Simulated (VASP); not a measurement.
Ag2O (cuprite) relaxed at rising pressure, in one space group throughout; other phases were not tried. The pressures are those reached. Calculation: PBE GGA, VASP's PBE PAW potentials (set 64) (plane waves; VASP).

```tsv
P (GPa)	V (Å³/atom)	k-mesh
-0.13	18.560	7×7×7
4.98	17.445	7×7×7
10.00	16.649	5×5×5
20.01	15.504	5×5×5
30.00	14.688	5×5×5
```

A change of mesh leaves a small step in the series.

Task: Fit an equation of state and predict the volume at 44.84 GPa.

Result: Least squares on the third-order Birch-Murnaghan form, P = (3B0/2)(y⁷ − y⁵)[1 + (3/4)(B′ − 4)(y² − 1)] with y = (V0/V)^(1/3), gives V0 = 18.526 Å³/atom, B0 = 71 GPa and B′ = 5.1, and so 13.794 Å³/atom. The run gave 13.788 Å³/atom, -0.0 % from the fit.

Pressures at which the relaxation failed are left out.

The compound is Ag2O in the cuprite structure.
